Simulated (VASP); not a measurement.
# YZnC with revPBE: from relaxation to properties

What structure does YZnC take at this level, and what are its properties? The steps: relaxing cell and atoms (revPBE), second relaxation, density, ELF and potential (revPBE), band structure (revPBE), total and projected DOS (revPBE), core-level energies (revPBE), band structure (revPBE + SOC), bands along the symmetry lines (revPBE) with a changed input and ionic relaxation at fixed cell (revPBE) with a changed input. The cell is invented: it takes the structure of a Materials Project entry for YCoC (space group 123 there), with some of its atoms replaced by other elements, volume scaled by an estimate. It may not be a known or stable phase. Left out of this account: at least 1 further run (elastic: elastic constants of a metal on too coarse a mesh). The atoms of the start are displaced at random from the sites of a P4/mmm cell.

Program: VASP 6.6.1. Level of theory: revPBE; plane waves and PAW (Y_sv, Zn, C), in the first sound run; inputs show where later runs differ. Results are calculated unless marked as measured.

## Step 1: The structure

Before any relaxation, the start is as follows. It takes space group Pm (No. 6, monoclinic). That holds within 0.01 Å; VASP, at its tighter tolerance, finds 1 operation. Conventional cell: a = 3.765 Å, b = 3.819 Å, c = 3.765 Å, α = 90.00°, β = 90.00°, γ = 90.00°. Y has 4 C at 2.65 to 2.67 Å nearest. Zn has 2 C at 1.90 to 1.92 Å nearest. Nearest to C lie 2 Zn at 1.90 to 1.92 Å and 4 Y at 2.65 to 2.67 Å. It derives from YCoC. It takes the structure of a Materials Project entry for YCoC (space group 123 there), with some of its atoms replaced by other elements, volume scaled by an estimate. Farther neighbours are not listed. That group holds within 0.01 Å; judged at 0.001 Å it is P1 (No. 1).

Structure file:

```cif
data_structure
_symmetry_space_group_name_H-M 'P 1'
_symmetry_Int_Tables_number 1
_cell_length_a 3.7647
_cell_length_b 3.7647
_cell_length_c 3.8187
_cell_angle_alpha 90.000
_cell_angle_beta 90.000
_cell_angle_gamma 90.000
_cell_volume 54.12
loop_
_atom_site_label
_atom_site_type_symbol
_atom_site_fract_x
_atom_site_fract_y
_atom_site_fract_z
_atom_site_occupancy
Y1 Y 0.99526 0.00248 0.00006 1
Zn2 Zn 0.50536 0.49723 0.50110 1
C3 C 0.49646 0.49906 0.99922 1
```

## Step 2: Relaxing cell and atoms (revPBE)

Properties are meant for the cell that this level of theory prefers, so cell and atoms are relaxed first (ISIF = 3) until forces and stress are small; EDIFFG sets the threshold. revPBE by itself binds more weakly than PBE and expands cells; dispersion terms fitted to it are the larger for that.

Input file INCAR:

```
SYSTEM = YZnC
PREC = Accurate
ENCUT = 520
EDIFF = 1E-06
NELM = 100
ISMEAR = -1
SIGMA = 0.05
LREAL = .FALSE.
ALGO = Normal
GGA = RE
NBANDS = 19
LORBIT = 11
LWAVE = .FALSE.
LCHARG = .FALSE.
IBRION = 2
NSW = 60
ISIF = 3
EDIFFG = -0.01
```

Input file POSCAR:

```
YZnC
1.0
    3.7646750000      0.0000000000      0.0000000000
    0.0000000000      3.7646750000      0.0000000000
    0.0000000000      0.0000000000      3.8186780000
Y Zn C
1 1 1
Direct
   -0.0047390000      0.0024760000      0.0000580000
    0.5053610000      0.4972350000      0.5010980000
    0.4964600000      0.4990570000     -0.0007760000
```

Input file KPOINTS:

```
Automatic mesh
0
Gamma
5 5 5
0 0 0
```

PAW data sets: Y_sv, Zn and C (PBE family, release 64).

The run is started by

```console
$ mpirun -np 1 vasp_std
```

Output:

```text
[banner, memory and clock lines left out]
running    1 mpi-ranks, on    1 nodes
 distrk:  each k-point on    1 cores,    1 groups
 distr:  one band on    1 cores,    1 groups

 POSCAR found type information on POSCAR Y ZnC
 POSCAR found :  3 types and       3 ions
|                                                                             |
|               ----> ADVICE to this user running VASP <----                  |
|                                                                             |
|     You enforced a specific xc type in the INCAR file but a different       |
|     [... a line on the potential file left out ...]
|     I HOPE YOU KNOW WHAT YOU ARE DOING!                                     |
|                                                                             |

 LDA part: xc-table for (Slater+PW92), standard interpolation
 POSCAR, INCAR and KPOINTS ok, starting setup
 FFT: planning ... GRIDC
 FFT: planning ... GRID_SOFT
 FFT: planning ... GRID
 WAVECAR not read
 entering main loop
       N       E                     dE             d eps       ncg     rms          rms(c)
DAV:   1     0.150371778873E+03    0.15037E+03   -0.13607E+04  2394   0.162E+03
DAV:   2    -0.732268263973E+01   -0.15769E+03   -0.15298E+03  2494   0.342E+02
DAV:   3    -0.192405831364E+02   -0.11918E+02   -0.11735E+02  2844   0.857E+01
DAV:   4    -0.197128249743E+02   -0.47224E+00   -0.47030E+00  3623   0.144E+01
DAV:   5    -0.197190736343E+02   -0.62487E-02   -0.62407E-02  3045   0.161E+00    0.238E+01
DAV:   6    -0.158565820999E+02    0.38625E+01   -0.21940E+01  3806   0.603E+01    0.227E+01
DAV:   7    -0.158801517912E+02   -0.23570E-01   -0.18712E+00  2949   0.112E+01    0.154E+01
DAV:   8    -0.159241199584E+02   -0.43968E-01   -0.11308E+00  2913   0.506E+00    0.316E+00
DAV:   9    -0.158414634896E+02    0.82656E-01   -0.45444E-01  3211   0.330E+00    0.617E-01
DAV:  10    -0.158423714398E+02   -0.90795E-03   -0.25532E-02  2970   0.114E+00    0.368E-01
DAV:  11    -0.158419497846E+02    0.42166E-03   -0.71861E-03  3150   0.721E-01    0.818E-02
DAV:  12    -0.158418664707E+02    0.83314E-04   -0.12507E-03  3195   0.267E-01    0.412E-02
DAV:  13    -0.158418601582E+02    0.63125E-05   -0.14827E-04  3071   0.770E-02    0.214E-02
DAV:  14    -0.158418622096E+02   -0.20514E-05   -0.10069E-05  2898   0.265E-02    0.160E-02
DAV:  15    -0.158418609183E+02    0.12913E-05   -0.30125E-06  2214   0.846E-03    0.332E-03
DAV:  16    -0.158418607299E+02    0.18844E-06   -0.70505E-07  1413   0.733E-03
   1 F= -.15841861E+02 E0= -.15836203E+02  d E =-.158419E+02
 curvature:   0.00 expect dE= 0.000E+00 dE for cont linesearch  0.000E+00
 trial: gam= 0.00000 g(F)=  0.346E-02 g(S)=  0.328E+00 ort = 0.000E+00 (trialstep = 0.100E+01)
 search vector abs. value=  0.332E+00
 bond charge predicted
       N       E                     dE             d eps       ncg     rms          rms(c)
DAV:   1    -0.177834792949E+02   -0.19416E+01   -0.42299E+01  2643   0.673E+01    0.129E+01
DAV:   2    -0.164500598925E+02    0.13334E+01   -0.10718E+01  2751   0.620E+01    0.569E+00
DAV:   3    -0.160912601779E+02    0.35880E+00   -0.13601E+00  2926   0.186E+01    0.270E+00
DAV:   4    -0.160033724716E+02    0.87888E-01   -0.34074E-01  3933   0.441E+00    0.125E+00
DAV:   5    -0.160038115851E+02   -0.43911E-03   -0.17799E-02  3031   0.122E+00    0.947E-01
DAV:   6    -0.160050809793E+02   -0.12694E-02   -0.89078E-03  3824   0.126E+00    0.321E-01
DAV:   7    -0.160051584180E+02   -0.77439E-04   -0.11020E-03  2625   0.268E-01    0.293E-01
DAV:   8    -0.160051414160E+02    0.17002E-04   -0.12051E-04  2816   0.925E-02    0.113E-01
DAV:   9    -0.160051239346E+02    0.17481E-04   -0.66405E-05  3084   0.134E-01    0.897E-03
DAV:  10    -0.160051241416E+02   -0.20693E-06   -0.39750E-06  2917   0.141E-02
   2 F= -.16005124E+02 E0= -.15996814E+02  d E =-.163263E+00
[... from here on, the cycles between the ionic steps are left out ...]
   3 F= -.16005307E+02 E0= -.15997227E+02  d E =-.163446E+00
   4 F= -.16005282E+02 E0= -.15997368E+02  d E =-.163421E+00
   5 F= -.16006638E+02 E0= -.15998315E+02  d E =-.135588E-02
   6 F= -.16006820E+02 E0= -.15998599E+02  d E =-.153830E-02
   7 F= -.16007248E+02 E0= -.15998804E+02  d E =-.427284E-03
   8 F= -.16007376E+02 E0= -.15998733E+02  d E =-.555811E-03
   9 F= -.16007522E+02 E0= -.15998940E+02  d E =-.145695E-03
  10 F= -.16007532E+02 E0= -.15998972E+02  d E =-.156282E-03
  11 F= -.16007630E+02 E0= -.15999186E+02  d E =-.975351E-04
  12 F= -.16007631E+02 E0= -.15999201E+02  d E =-.987564E-04
  13 F= -.16007672E+02 E0= -.15999225E+02  d E =-.410468E-04
  14 F= -.16007711E+02 E0= -.15999233E+02  d E =-.798863E-04
  15 F= -.16007731E+02 E0= -.15999239E+02  d E =-.197565E-04
 ZBRENT: can't locate minimum, use default step
 trial-energy change:   -0.000020  1 .order   -0.000019   -0.000022   -0.000017
 step:   1.0003(harm=  1.1023)  dis= 0.00301  next Energy=   -16.007759 (dE=-0.481E-04)
 bond charge predicted
       N       E                     dE             d eps       ncg     rms          rms(c)
DAV:   1    -0.160077596454E+02   -0.27988E-04   -0.36672E-02  2409   0.133E+00    0.535E-02
DAV:   2    -0.160077658808E+02   -0.62355E-05   -0.28444E-04  3130   0.135E-01    0.288E-02
DAV:   3    -0.160077579955E+02    0.78853E-05   -0.25417E-05  3160   0.366E-02    0.825E-03
DAV:   4    -0.160077580033E+02   -0.77698E-08   -0.36999E-06  2585   0.163E-02
  16 F= -.16007758E+02 E0= -.15999232E+02  d E =-.469641E-04
 curvature:  -2.50 expect dE=-0.114E-04 dE for cont linesearch -0.906E-07
 trial: gam= 0.00278 g(F)=  0.108E-05 g(S)=  0.348E-05 ort = 0.382E-05 (trialstep = 0.400E+00)
 search vector abs. value=  0.458E-05
 reached required accuracy - stopping structural energy minimisation
```

Elapsed: 10 min, on 1 MPI rank of AMD EPYC 7R43, shared host; peak memory 0.19 GiB.

Lines that name or quote the potential files are left out of all logs, and their timing lines are given in words.

OUTCAR, selected parts (step 2):

```text
ion  position               nearest neighbor table
   1  0.995  0.002  0.000-   3 2.65   3 2.66   3 2.67   3 2.67   2 3.24   2 3.25   2 3.26   2 3.27
                             2 3.28   2 3.29   2 3.31   2 3.31
   2  0.505  0.497  0.501-   3 1.90   3 1.92   1 3.24   1 3.25   1 3.26   1 3.27   1 3.28   1 3.29
                             1 3.31   1 3.31
   3  0.496  0.499  0.999-   2 1.90   2 1.92   1 2.65   1 2.66   1 2.67   1 2.67

  LATTYP: Found a simple tetragonal cell.
 ALAT       =     3.7646750000
 C/A-ratio  =     1.0143446645

 Subroutine GETGRP returns: Found  1 space group operations
 (whereof  1 operations were pure point group operations)

The static configuration has the point symmetry C_1 .

 Found     63 irreducible k-points:

   k-points           NKPTS =     63   k-points in BZ     NKDIM =     63   number of bands    NBANDS=     19

   dimension x,y,z NGX =    28 NGY =   28 NGZ =   28
   dimension x,y,z NGXF=    56 NGYF=   56 NGZF=   56

   ENCUT  =  520.0 eV  38.22 Ry    6.18 a.u.   7.00  7.00  7.10*2*pi/ulx,y,z

   NELECT =      27.0000    total number of electrons

 k-points in reciprocal lattice and weights: Automatic mesh
   0.00000000  0.00000000  0.00000000       0.008
   0.20000000  0.00000000  0.00000000       0.016
   0.00000000  0.20000000  0.00000000       0.016
   0.40000000  0.00000000  0.00000000       0.016
   0.00000000  0.40000000  0.00000000       0.016
   0.20000000  0.20000000  0.00000000       0.016
  -0.20000000  0.20000000  0.00000000       0.016
   0.40000000  0.20000000  0.00000000       0.016
  -0.20000000  0.40000000  0.00000000       0.016
[...]
-0.40000000 -0.40000000  0.40000000       0.016
   0.40000000 -0.40000000  0.40000000       0.016

 average (electrostatic) potential at core
       1 -36.5648       2 -36.2599       3 -50.6614

 E-fermi :   3.4847

 k-point     1 :       0.0000    0.0000    0.0000
  band No.  band energies     occupation
    ...
     10      -3.5936      2.00000
     11       0.9509      2.00000
     12       1.3283      2.00000
     13       3.2136      1.99121
     14       3.2143      1.99108
     15       4.0945      0.00001
     16       7.8877      0.00000
     17       7.8884      0.00000
     18       8.0015      0.00000
     19       8.8993      0.00000

 k-point     2 :       0.2000    0.0000    0.0000
  band No.  band energies     occupation
    ...
     10      -3.4914      2.00000
     11       0.8398      2.00000
     12       1.1388      2.00000
     13       2.0025      2.00000
     14       2.3965      2.00000
     15       5.5427      0.00000
     16       7.5260      0.00000
     17       7.8934      0.00000
     18       7.9748      0.00000
     19       9.4803      0.00000

 k-point     3 :       0.0000    0.2000    0.0000
  band No.  band energies     occupation
    ...
     10      -3.4914      2.00000
     11       0.8397      2.00000
     12       1.1385      2.00000
     13       2.0023      2.00000
     14       2.3974      2.00000
     15       5.5425      0.00000
     16       7.5250      0.00000
     17       7.8933      0.00000
     18       7.9753      0.00000
     19       9.4803      0.00000

  Total       -0.0060643     -0.0091614     -0.0095034      0.0015843     -0.0000977      0.0002681
  in kB       -0.1896272     -0.2864695     -0.2971655      0.0495402     -0.0030559      0.0083846
  external PRESSURE =      -0.2577541 kB  Pullay stress =       0.0000000 kB

  energy-cutoff  :      520.00
  volume of cell :       51.24
      direct lattice vectors                 reciprocal lattice vectors
     3.598009253 -0.000104632 -0.000058508     0.277931470  0.000008080  0.000003131
    -0.000104608  3.598352125  0.000014053     0.000008082  0.277904987 -0.000000973
    -0.000044584  0.000013854  3.957546660     0.000004109 -0.000000987  0.252681797

 POSITION                                       TOTAL-FORCE (eV/Angst)
 -----------------------------------------------------------------------------------
      3.59410      3.59705      0.00037         0.002000     -0.001689      0.000768
      1.79612      1.79730      1.97923        -0.001744      0.000805      0.001854
      1.79507      1.79771      0.00059        -0.000256      0.000884     -0.002622
 -----------------------------------------------------------------------------------
    total drift:                               -0.000907     -0.000064      0.000220

  FREE ENERGIE OF THE ION-ELECTRON SYSTEM (eV)
  ---------------------------------------------------
  free  energy   TOTEN  =       -16.0077580033 eV

  energy  without entropy=      -15.9907069473  energy(sigma->0) =      -15.99923248

 reached required accuracy - stopping structural energy minimisation

 total charge
# of ion       s       p       d       f       tot
--------------------------------------------------
    1        2.182   6.423   0.988   0.049   9.642
    2        0.601   0.568   9.718   0.000  10.887
    3        0.867   1.445   0.000   0.000   2.312
--------------------------------------------------
tot          3.650   8.436  10.706   0.049  22.840

[... 3 further parts left out ...]
```

This run has no spin polarisation. Its electron count is odd, so without a moment it is a metal by construction. The k-mesh is coarse for a metal. The PAW data sets were made with PBE, which is usual practice but a small mismatch for other functionals.

The steps of the relaxation:

```csv
step,energy less that of the first step (eV),largest force (eV/Å),pressure (GPa),volume (Å³)
1,0.0000,0.1854,-3.57,54.12
2,-0.1633,0.1831,0.63,50.92
3,-0.1634,0.1766,0.48,51.01
4,-0.1634,0.1720,0.32,51.08
5,-0.1648,0.1193,-0.21,51.33
6,-0.1650,0.0661,-0.04,51.27
7,-0.1654,0.0421,-0.08,51.27
8,-0.1655,0.0314,-0.10,51.28
9,-0.1657,0.0209,0.08,51.19
10,-0.1657,0.0185,0.14,51.17
11,-0.1658,0.0197,-0.04,51.23
12,-0.1658,0.0200,-0.02,51.24
13,-0.1658,0.0161,0.00,51.24
14,-0.1659,0.0295,0.01,51.23
15,-0.1659,0.0226,0.02,51.23
16,-0.1659,0.0028,-0.03,51.24
```

```csv
cell as run,before,after,change
a (Å),3.765,3.598,-4.4 %
b (Å),3.765,3.598,-4.4 %
c (Å),3.819,3.958,+3.6 %
volume (Å³/atom),18.04,17.08,-5.3 %
```

The atoms that moved most (Å, as changes of fractional coordinates times the final cell):

```csv
atom,dx,dy,dz,length
Zn2,-0.022,0.008,-0.004,0.024
Y1,0.013,-0.010,0.000,0.017
C3,0.009,0.002,0.004,0.010
```

Final coordinates:

```
Y Zn C
1.0
     3.59801   -0.00010   -0.00006
    -0.00010    3.59835    0.00001
    -0.00004    0.00001    3.95755
Y Zn C
1 1 1
Cartesian
  -0.0038 -0.0012 0.0004
  1.7961 1.7973 1.9792
  1.7951 1.7977 0.0006
```

Numbers from this step:

- electrons: 27
- bands: 19
- irreducible k-points: 63
- symmetry operations: 1
- free energy (TOTEN): -16.01 eV
- energy at zero smearing: -16.00 eV
- Fermi energy: 3.485 eV
- pressure: -0.02578 GPa
- metallic, judged on the points sampled: yes
- SCF cycles over all ionic steps: 98

It ends with a largest force of 0.003 eV/Å and a pressure of -0.03 GPa.

(Part 1 of 4 ends here.)

[Lines on the potential files, build, host, timing and source positions are cut from VASP's logs without a mark.]

[Logs are printed without paths, hosts, clocks, repeated set-up lines and the standing remarks that a program may print on its own settings, such as how far it seeks lower states.]

[Hosts, paths, dates, database ids (printed as entryN), source tags and the programs' standing remarks are cut or masked in the printed files.]

[A measured line is paired with the nearest computed mode of its activity, which favours agreement.]

[In band tables of VASP the shares of atoms and orbitals are scaled to a sum of 1 inside the atoms' spheres.]
